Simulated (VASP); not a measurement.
VASP input:

**INCAR**
```
SYSTEM = CdS
PREC = Accurate
ENCUT = 400
EDIFF = 1E-6
NELM = 100
ALGO = Normal
LREAL = .FALSE.
LASPH = .TRUE.
ISMEAR = 0
SIGMA = 0.05
GGA = PE
LMAXMIX = 4
LWAVE = .FALSE.
LCHARG = .FALSE.
ISIF = 2
```

**POSCAR**
```
CdS
1
    2.9100000000     0.0000000000     2.9100000000
    0.0000000000     2.9100000000     2.9100000000
    2.9100000000     2.9100000000     0.0000000000
Cd S
1 1
Direct
  0.0000000000   0.0000000000   0.0000000000
  0.2500000000   0.2500000000   0.2500000000
```

**KPOINTS**
```
Automatic mesh
0
Gamma
6 6 6
0 0 0
```

POTCAR, in this order: Cd S (PBE.64 set). Program: vasp_std.

The resulting files:

standard output:
```
 -----------------------------------------------------------------------------
|                                                                             |
|     EEEEEEE  RRRRRR   RRRRRR   OOOOOOO  RRRRRR      ###     ###     ###     |
|     E        R     R  R     R  O     O  R     R     ###     ###     ###     |
|     E        R     R  R     R  O     O  R     R     ###     ###     ###     |
|     EEEEE    RRRRRR   RRRRRR   O     O  RRRRRR       #       #       #      |
|     E        R   R    R   R    O     O  R   R                               |
|     E        R    R   R    R   O     O  R    R      ###     ###     ###     |
|     EEEEEEE  R     R  R     R  OOOOOOO  R     R     ###     ###     ###     |
|                                                                             |
|     ERROR: the triple product of the basis vectors is negative exchange     |
|     two basis vectors                                                       |
|                                                                             |
|       ---->  I REFUSE TO CONTINUE WITH THIS SICK JOB ... BYE!!! <----       |
|                                                                             |
 -----------------------------------------------------------------------------
```

### Question
From input and log, find the fault in this run and mend it.

### Answer
The cause: the lattice vectors form a left-handed set. VASP stops with an error: ERROR: the triple product of the basis vectors is negative exchange two basis vectors ----> I REFUSE TO CONTINUE WITH THIS SICK JOB ... BYE!!! <---- To mend it, correct POSCAR.
File POSCAR:
```
CdS
1
    0.0000000000     2.9100000000     2.9100000000
    2.9100000000     0.0000000000     2.9100000000
    2.9100000000     2.9100000000     0.0000000000
Cd S
1 1
Direct
  0.0000000000   0.0000000000   0.0000000000
  0.2500000000   0.2500000000   0.2500000000
```
The mended run (PBE GGA, plane waves, VASP's PBE PAW potentials (set 64)) converges, and its OSZICAR ends with
```
   1 F= -.61090053E+01 E0= -.61090053E+01  d E =-.201083E-12
```

The compound is CdS in the zinc blende structure, a metastable form; wurtzite is the usual one. The cell was not relaxed at this level.
